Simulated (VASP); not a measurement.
Method: PBEsol GGA, VASP's PBE PAW potentials (set 64) (plane waves; VASP 6.6.1).

VASP input:

### POSCAR
```
Tb
3.1722480
  0.9999998710   0.0000000000   0.0000000000
  0.0000000000   0.9999998710   0.0000000000
  0.0000000000   0.0000000000   0.9999998710
Tb
1
direct
  0.0000000000   0.0000000000   0.0000000000
```

### INCAR
```
SYSTEM = Tb
PREC = Accurate
ENCUT = 400
EDIFF = 1E-7
NELM = 100
ALGO = Normal
LREAL = .FALSE.
LASPH = .TRUE.
ISMEAR = 0
SIGMA = 0.05
GGA = PS
LMAXMIX = 6
LWAVE = .FALSE.
LCHARG = .FALSE.
LORBIT = 11
ICHARG = 11
```

File KPOINTS:
```
k-points along high-symmetry lines
15
Line-mode
Reciprocal
  0.000000   0.000000   0.000000 ! GAMMA
  0.000000   0.500000   0.000000 ! X

  0.000000   0.500000   0.000000 ! X
  0.500000   0.500000   0.000000 ! M

  0.500000   0.500000   0.000000 ! M
  0.000000   0.000000   0.000000 ! GAMMA

  0.000000   0.000000   0.000000 ! GAMMA
  0.500000   0.500000   0.500000 ! R

  0.500000   0.500000   0.500000 ! R
  0.000000   0.500000   0.000000 ! X

  0.500000   0.500000   0.500000 ! R
  0.500000   0.500000   0.000000 ! M
```

POTCAR, in this order: Tb_3 (PBE.64 set). Program: vasp_std. Read from the step before: CHGCAR.

Output

File OSZICAR:
```
       N       E                     dE             d eps       ncg     rms          rms(c)
DAV:   1     0.286275323878E+01    0.28628E+01   -0.40465E+03  1448   0.751E+02
DAV:   2    -0.518843022211E+01   -0.80512E+01   -0.74847E+01  2128   0.830E+01
DAV:   3    -0.533839008101E+01   -0.14996E+00   -0.13284E+00  1816   0.761E+00
DAV:   4    -0.533929229180E+01   -0.90221E-03   -0.90210E-03  2360   0.530E-01
DAV:   5    -0.533929311192E+01   -0.82011E-06   -0.81994E-06  1776   0.112E-02
DAV:   6    -0.533929311373E+01   -0.18100E-08   -0.18786E-08  2256   0.562E-04
   1 F= -.53392931E+01 E0= -.53381355E+01  d E =-.231526E-02
```

**OUTCAR**
```
 val. band max:        2.4763615168   @ k =   0.3929   0.5000   0.3929

 cond. band min:       2.5131707088   @ k =   0.2857   0.5000   0.0000



 k-point     1 :       0.0000    0.0000    0.0000
  band No.  band energies     occupation
      1     -19.1502      2.00000
      2     -19.1502      2.00000
      3     -19.1502      2.00000
      4      -1.6965      2.00000
      5       2.1742      2.00000
      6       2.1742      2.00000
      7       9.4322      0.00000
      8       9.4322      0.00000

 k-point     2 :       0.0000    0.0357    0.0000
  band No.  band energies     occupation
      1     -19.1653      2.00000
      2     -19.1489      2.00000
      3     -19.1489      2.00000
      4      -1.6659      2.00000
      5       2.1831      2.00000
      6       2.2055      2.00000
      7       9.3569      0.00000
      8       9.3629      0.00000

 k-point     3 :       0.0000    0.0714    0.0000
  band No.  band energies     occupation
      1     -19.2098      2.00000
      2     -19.1452      2.00000
      3     -19.1452      2.00000
      4      -1.5760      2.00000
      5       2.2097      2.00000
      6       2.2986      2.00000
      7       9.1489      0.00000
      8       9.1492      0.00000

 k-point     4 :       0.0000    0.1071    0.0000
  band No.  band energies     occupation
      1     -19.2807      2.00000
      2     -19.1392      2.00000
      3     -19.1392      2.00000
      4      -1.4315      2.00000
      5       2.2531      2.00000
      6       2.4501      1.55608
      7       8.8484      0.00000
      8       8.8484      0.00000

 k-point     5 :       0.0000    0.1429    0.0000
  band No.  band energies     occupation
      1     -19.3735      2.00000
      2     -19.1312      2.00000
      3     -19.1312      2.00000
      4      -1.2397      2.00000
      5       2.3119      2.00000
      6       2.6531      0.00000
      7       8.4968      0.00000
      8       8.4968      0.00000
...
```

The 4f electrons are frozen in the core of the lanthanide potential, so 4f levels and their magnetism are missing. The result is a metal: bands 5 and 6 cross the Fermi level, and the printed band edges are only the sampled levels nearest to it, not a gap. The density is held fixed in this step, so its total energy and stress have no physical meaning.

The structure was generated: Tb was put into the simple-cubic type (Pm-3m), which need not be its known phase. It was relaxed first, which changed the volume by -11 %.
